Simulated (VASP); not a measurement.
The system is HPbNO4.

```
H Pb N O
1.0
    -2.37207    2.37207    3.67596
     2.37207   -2.37207    3.67596
     2.37207    2.37207   -3.67596
H Pb N O
1 1 1 4
Cartesian
  0.0000 0.0000 0.0000
  0.0000 0.0000 3.6760
  2.3721 0.0000 1.8380
  0.7254 1.2914 -0.9408
  1.6466 1.0807 2.7352
  -1.0807 1.6466 4.6167
  3.4528 0.7254 0.9408
```

The cell was built by a generator and needn't be a form met in nature.

```yaml
Program: VASP 6.6.1
Task: relaxation of cell and atoms
Functional: PBE
Potentials_or_basis: VASP PAW PBE potentials, release 64 (H, Pb_d, N, O)
Cutoff: 520 eV
k_mesh: 5 × 5 × 5
Occupations: gaussian, width 0.15 eV
Spin: no spin polarisation
```

At the start: pressure 1.5 GPa; volume 11.82 Å³/atom.

Q: How do energy, volume and symmetry change on relaxing?

A: Over 19 steps the energy falls by 402.0 meV/atom and the volume is 11.66 Å³/atom (-1.3 %); space group I-4 (No. 82, to 0.05 Å).

The path:
```
step  energy change (eV)  largest force (eV/Å)  pressure (GPa)  volume (Å³)
   1              0.0000                4.1603            1.51        82.73
   2             -2.4360                1.2012            0.48        84.05
   3             -2.5608                0.7858            1.98        84.35
   4             -2.5617                0.8451            2.30        84.38
   5             -2.6396                0.5598           -3.55        86.70
   6             -2.6414                0.5095           -3.16        86.39
   7             -2.7205                0.2571           -2.35        85.18
   8             -2.7659                0.2636           -1.29        82.94
   9             -2.7675                0.1975           -1.43        83.33
  10             -2.7840                0.2010            0.45        81.84
  11             -2.7853                0.2349            1.06        81.31
  12             -2.7941                0.0810            0.56        81.13
  13             -2.7946                0.1367            0.38        81.09
  14             -2.7936                0.2658            0.12        81.00
  15             -2.7946                0.1683            0.31        81.07
  16             -2.8001                0.1455            0.29        81.16
  17             -2.8098                0.1294            0.10        81.42
  18             -2.8107                0.1370            0.08        81.53
  19             -2.8140                0.0748            0.26        81.65
```

Final structure:
```
H Pb N O
1.0
    -2.48385    2.48385    3.30870
     2.48385   -2.48385    3.30870
     2.48385    2.48385   -3.30870
H Pb N O
1 1 1 4
Direct
  0.00000 0.00000 0.00000
  0.50000 0.50000 0.00000
  0.25000 0.75000 0.50000
  0.14355 0.95531 0.36851
  0.58680 0.77503 0.63149
  0.04469 0.41320 0.18824
  0.22497 0.85645 0.81176
```

Caveat: the relaxation stopped at a loose force limit of 0.08 eV/Å, so its end isn't a converged minimum.

Cost: the PBE cell relaxation behind this (7 atoms in its input) took 2.2 min of wall time on one MPI rank of Intel Xeon 6975P-C (Granite Rapids). Command: `mpirun -np 1 vasp_std > vasp.out`. The host was shared with other jobs.
